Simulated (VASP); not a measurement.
Output of a VASP run:

OSZICAR:
```
       N       E                     dE             d eps       ncg     rms          rms(c)
DAV:   1     0.756813557638E+02    0.75681E+02   -0.76179E+03  1080   0.919E+02
DAV:   2    -0.169570909005E+02   -0.92638E+02   -0.90967E+02  1270   0.280E+02
DAV:   3    -0.186819098358E+02   -0.17248E+01   -0.17131E+01  1306   0.361E+01
DAV:   4    -0.186926966154E+02   -0.10787E-01   -0.10659E-01  1170   0.285E+00
DAV:   5    -0.186928012131E+02   -0.10460E-03   -0.10459E-03  1300   0.254E-01    0.211E+01
DAV:   6    -0.177273165197E+02    0.96548E+00   -0.48960E+00  1190   0.196E+01    0.522E+00
DAV:   7    -0.176878399726E+02    0.39477E-01   -0.24104E-01  1070   0.435E+00    0.390E+00
DAV:   8    -0.176769921496E+02    0.10848E-01   -0.31283E-02  1205   0.157E+00    0.321E-01
DAV:   9    -0.176769582472E+02    0.33902E-04   -0.56681E-04  1185   0.258E-01    0.185E-01
DAV:  10    -0.176769871060E+02   -0.28859E-04   -0.19036E-04  1170   0.151E-01    0.255E-02
DAV:  11    -0.176769846118E+02    0.24942E-05   -0.23213E-05  1125   0.504E-02    0.121E-02
DAV:  12    -0.176769840749E+02    0.53695E-06   -0.20934E-06   834   0.117E-02
   1 F= -.17676984E+02 E0= -.17665116E+02  d E =-.237359E-01
```

### OUTCAR
```
------------------------ aborting loop because EDIFF is reached ----------------------------------------
  FORCE on cell =-STRESS in cart. coord.  units (eV):
  Direction    XX          YY          ZZ          XY          YZ          ZX
  --------------------------------------------------------------------------------------
  Total        0.1777752      0.1777751      0.5174800     -0.0000000      0.0000000      0.0000000
  in kB        9.8770796      9.8770773     28.7508716     -0.0000000      0.0000000      0.0000000
  external PRESSURE =      16.1683428 kB  Pullay stress =       0.0000000 kB
  volume of cell :       28.84
      direct lattice vectors                 reciprocal lattice vectors
     3.234760000  0.000000000  0.000000000     0.309141946  0.178483207  0.000000000
    -1.617380000  2.801384000  0.000000000     0.000000000  0.356966414  0.000000000
     0.000000000  0.000000000  3.182280000     0.000000000  0.000000000  0.314240105
  FREE ENERGIE OF THE ION-ELECTRON SYSTEM (eV)
  ---------------------------------------------------
  free  energy   TOTEN  =       -17.6769840749 eV

  energy  without entropy=      -17.6532481436  energy(sigma->0) =      -17.66511611
```
(Selected blocks of OUTCAR.)

POSCAR:
```
MoP
1
    3.2347600000     0.0000000000     0.0000000000
   -1.6173800000     2.8013840000     0.0000000000
    0.0000000000     0.0000000000     3.1822800000
Mo P
1 1
Direct
  0.0000000000   0.0000000000   0.0000000000
  0.3333330000   0.6666670000   0.5000000000
```

**Question.** Write an INCAR and KPOINTS that could have produced this output.

**Answer.** One answer among several that fit: the input of the run itself, PBE GGA, plane waves, VASP's PBE PAW potentials (set 64).

File KPOINTS:
```
Regular mesh
0
Gamma
  8 8 7
0 0 0
```

INCAR:
```
SYSTEM = MoP
PREC = Accurate
ENCUT = 300
EDIFF = 1E-6
NELM = 100
ALGO = Normal
LREAL = .FALSE.
LASPH = .TRUE.
ISMEAR = -1
SIGMA = 0.1
GGA = PE
LMAXMIX = 4
LWAVE = .FALSE.
LCHARG = .FALSE.
ISIF = 2
```

POTCAR, in this order: Mo_sv P (PBE.64 set). Program: vasp_std.

At this cut-off the stress carries a Pulay error, which pulls relaxed volumes low.

The structure comes from a computed database's MoP entry (P-6m2); how it stands against other phases isn't given here. The cell was not relaxed at this level. The electron count is odd and the run is not spin-polarised, which forces a metal.
